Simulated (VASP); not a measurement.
# From one sheet to two: 1T-PtSe2 monolayer, part 2 of 2

Aim: relax 1T-PtSe2 monolayer, place its levels against the vacuum, then find how two sheets stack and bind.

VASP 6.6.1, plane waves and PAW; the level of theory is named at each step.

So far. Step 11 (A rigid stacking): Energy at zero smearing: -30.70899 eV. Step 12 (Relaxing the bilayer): The run ended after 20 ionic steps, 0.040 eV below its first step, once the forces on the free atoms met EDIFFG = -0.015.

## Step 13: Levels and bands of the bilayer

The same static run as for one sheet shows what the neighbour does to the levels.

Input file INCAR:

```
SYSTEM = PtSe2
PREC = Normal
ENCUT = 350
EDIFF = 1E-06
NELM = 120
ISMEAR = 0
SIGMA = 0.03
LREAL = .FALSE.
ALGO = Fast
GGA = PE
IVDW = 12
NBANDS = 28
LASPH = .TRUE.
LORBIT = 11
LWAVE = .FALSE.
LCHARG = .FALSE.
KPAR = 4
IDIPOL = 3
LDIPOL = .TRUE.
DIPOL = 0.5 0.5 0.5
LVHAR = .TRUE.
LVACPOTAV = .TRUE.
NEDOS = 1500
```

Input file POSCAR:

```
PtSe2
1.0
    3.7028369166      0.0000000000      0.0000000000
   -1.8514184583      3.2067508358      0.0000000000
    0.0000000000      0.0000000000     25.4065843688
Pt Se
2 4
Direct
    0.0000000000      0.0000000000      0.3946964729
    0.3333333300      0.6666666700      0.6051884596
    0.3333333300      0.6666666700      0.3423367841
    0.6666666700      0.3333333300      0.4468023660
    0.0000000000      0.0000000000      0.5533715060
    0.6666666700      0.3333333300      0.6576044114
```

Input file KPOINTS:

```
Automatic mesh
0
Gamma
9 9 1
0 0 0
```

Input file KPOINTS_OPT:

```
Line mode
14
Line-mode
Reciprocal
  0.00000000   0.00000000   0.00000000 GAMMA
  0.50000000   0.00000000   0.00000000 M

  0.50000000   0.00000000   0.00000000 M
  0.33333333   0.33333333   0.00000000 K

  0.33333333   0.33333333   0.00000000 K
  0.00000000   0.00000000   0.00000000 GAMMA
```

Potentials, in the order of the species: Pt and Se (PBE family, release 64).

Run with:

```bash
mpirun -np 4 vasp_std
```

The job ended after 25 s (4 MPI ranks of Intel Xeon 6975P-C (Granite Rapids), shared host; peak memory 1 GiB; 94 s of CPU time).

Numbers from this step:

| Property | Result |
| --- | --- |
| electronic cycles | 22 |
| Fermi energy | -0.3888 eV |
| least gap on mesh and path | 0.5187 eV |
| least direct gap on mesh and path | 1.083 eV |
| dipole moment | 0, 0, 0.00641 e·Å |
| vacuum levels | 4.533, 4.435 eV |
| ionisation potentials of the upper and lower face | 5.038, 4.940 eV |
| electron affinities of the upper and lower face | 4.520, 4.421 eV |

The electronic bands at the labelled points (eV, zero at the valence-band top; v1 is the highest filled band, c1 the lowest empty one):

```csv
point,v4,v3,v2,v1,c1,c2,c3,c4
Γ,-0.83,-0.62,-0.62,-0.35,2.11,2.11,2.38,2.38
0.46 of the way,-1.10,-0.99,-0.85,-0.60,0.52,1.31,1.65,2.03
M,-2.60,-2.38,-2.35,-1.96,1.59,1.72,1.82,2.24
0.46 of the way,-2.07,-1.96,-1.72,-1.59,1.05,1.25,1.61,1.83
K,-1.89,-1.70,-1.56,-1.52,0.71,1.00,1.10,1.59
0.46 of the way,-1.68,-1.39,-0.90,-0.67,0.77,0.95,1.27,1.80
Γ,-0.83,-0.62,-0.62,-0.35,2.11,2.11,2.38,2.38
```

Of the projections kept (Pt, Se), the largest for each band there; the rest of the weight can lie on other orbitals:

```csv
point,v4,v3,v2,v1,c1,c2,c3,c4
Γ,Se 0.90,Se 0.90,Se 0.90,Se 0.92,Se 0.60,Se 0.60,Se 0.61,Se 0.61
M,Pt 0.89,Se 0.79,Se 0.82,Se 0.83,Pt 0.53,Se 0.57,Se 0.51,Se 0.60
K,Pt 0.76,Pt 0.71,Pt 0.68,Pt 0.68,Pt 0.55,Pt 0.50,Pt 0.50,Se 0.56
Γ,Se 0.90,Se 0.90,Se 0.90,Se 0.92,Se 0.60,Se 0.60,Se 0.61,Se 0.61
```

Zero at the Fermi level. Planar average of the electrostatic potential against height:

height (Å), planar average of the electrostatic potential (eV) and a bar from the least value:
```
        0        4.9 ##############################
        1        4.8 ##############################
        2        4.8 ##############################
        3        4.8 ##############################
        4        4.8 ##############################
        5        4.8 ##############################
        6        4.8 ##############################
        7        4.5 #############################
        8       -1.1 ###################
        9       -8.6 ######
       10      -11.9 
       11       -8.8 #####
       12       -2.1 #################
       13        2.6 ##########################
       14       -7.9 #######
       15      -10.3 ###
       16       -9.0 #####
       17       -6.7 #########
       18        3.9 ############################
       19        4.9 ##############################
       20        4.9 ##############################
       21        4.9 ##############################
       22        4.9 ##############################
       23        4.9 ##############################
       24        4.9 ##############################
       25        4.9 ##############################
```

Density of states in the PAW spheres, an atom over height of the layer and energy from the Fermi level.

Values in states/eV, 22 rows by 6 columns, each cell a mean:
```
0.13 0.26 0.09 0.06 0.17 0.08
0.04 0.02 0.06 0.06 0.02 0.04
0.06 0.04 0.07 0.08 0.05 0.06
0.33 0.29 0.31 0.47 0.45 0.53
0.63 0.75 0.55 0.53 0.77 0.59
0.58 1.22 0.57 0.51 1.17 0.52
0.43 0.92 0.41 0.54 1.19 0.56
0.49 1.20 0.49 0.33 0.86 0.33
0.24 0.98 0.21 0.24 1.63 0.26
0.34 4.24 0.38 0.32 3.59 0.32
0.04 0.54 0.03 0.05 0.63 0.05
0.19 1.76 0.19 0.22 1.85 0.23
0.37 2.01 0.40 0.39 2.20 0.47
0.48 1.60 0.31 0.33 1.37 0.37
0.26 0.93 0.25 0.34 1.14 0.35
0.57 2.39 0.61 0.63 2.53 0.57
0.60 2.59 0.60 0.53 2.21 0.51
0.22 0.87 0.38 0.34 0.76 0.20
0.17 0.51 0.22 0.21 0.50 0.17
0.08 0.24 0.10 0.08 0.20 0.07
0.00 0.00 0.00 0.00 0.00 0.00
0.00 0.00 0.00 0.00 0.00 0.00
```
Columns: height of the layer (Å) from 8.7 to 16.7 (not evenly spaced); rows upwards: energy from the Fermi level (eV) from -7.9 to 0.5.

The map of layer states is cut here 0.5 eV above the Fermi level, so it leaves out the states above that.

The vacuum level lies 5.04 eV above the highest filled level at the upper face; the two faces differ by 0.10 eV, the step that the slab's dipole of 0.006 e·Å makes.

The program found no field-free point at its default tolerance, but its printed level agrees with the flat part of the planar average.

## Step 14: Putting the energies together

This step: monolayer and bilayer, PBE + D3(BJ); plane waves and PAW (VASP 6.6.1).

No new run; the numbers come from the runs before.

Numbers from this step:

```yaml
polarisability_per_area_of_the_slab_or_monolayer: 0.3923 Å
gap_with_spin_orbit: 1.155 eV
binding_energy: -32.31 meV/Å²
interlayer_gap: 2.708 Å
bilayer_gap: 0.5187 eV
bilayer_level_below_vacuum: 5.038 eV
lattice_a: 3.703 Å
lattice_b: 3.703 Å
thickness: 2.653 Å
monolayer_gap: 1.340 eV
ionisation_potential_at_the_upper_face: 5.640 eV
```

VASP counts both for electrons: a positive EFIELD is a field along -c, and a positive dipole, in electrons times A, points along -c. Field, by row:

| EFIELD (eV/Å) | dipole along z of the monolayer (e Å) | energy change of the monolayer (eV) |
| --- | --- | --- |
| -0.1 | -0.03234 | -0.001621 |
| 0 | 0 | 0 |
| 0.1 | 0.03235 | -0.001621 |

Rigid sheets, 3.1 Å apart. Stackings, by row:

| stacking | energy above the lowest (meV/Å²) |
| --- | --- |
| turned by 180 degrees, shift 0.33 0.67 | 0 |
| same orientation, shift 0.00 0.00 | 0.4206 |
| same orientation, shift 0.67 0.33 | 1.767 |
| same orientation, shift 0.33 0.67 | 16.16 |
| turned by 180 degrees, shift 0.00 0.00 | 19.09 |

The polarisability is the slope of the dipole against the field, as a volume for each unit of area.

## Step 15: What came out

- lattice a: 3.70 Å
- monolayer gap: 1.34 eV
- gap with spin orbit: 1.15 eV
- binding energy: -32.3 meV/Å²
- interlayer gap: 2.71 Å
- bilayer gap: 0.519 eV
- polarisability per area of the slab or monolayer: 0.392 Å

What this shows: The monolayer relaxes to a = 3.703 Å and has a gap of 1.34 eV (1.15 eV with spin-orbit coupling). The ionisation potential is 5.64 eV at both faces. Of 5 rigid stackings the lowest has the upper sheet turned by 180 degrees and shifted by (0.33, 0.67) in cell vectors, and the highest lies 19.1 meV/Å² above it. Relaxed, the sheets lie 2.71 Å apart and bind by 32.3 meV/Å². The next stacking lies close, and only the lowest was relaxed, so the order could change. The second sheet narrows the gap, to 0.52 eV. All runs are without spin polarisation. The bilayer keeps the monolayer's lattice, and only high-symmetry stackings were tried. Semilocal gaps are too small. Levels against the vacuum, binding and the bilayer's gap are without spin-orbit coupling.

[Lines on the potential files, build, host, timing and source positions are cut from VASP's logs without a mark.]

[Logs are printed without paths, hosts, clocks, repeated set-up lines and the standing remarks that a program may print on its own settings, such as how far it seeks lower states.]

[Hosts, paths, dates, database ids (printed as entryN), source tags and the programs' standing remarks are cut or masked in the printed files.]

[Runs that stopped without an error message from VASP are left out.]

[In band tables of VASP the shares of atoms and orbitals are scaled to a sum of 1 inside the atoms' spheres.]
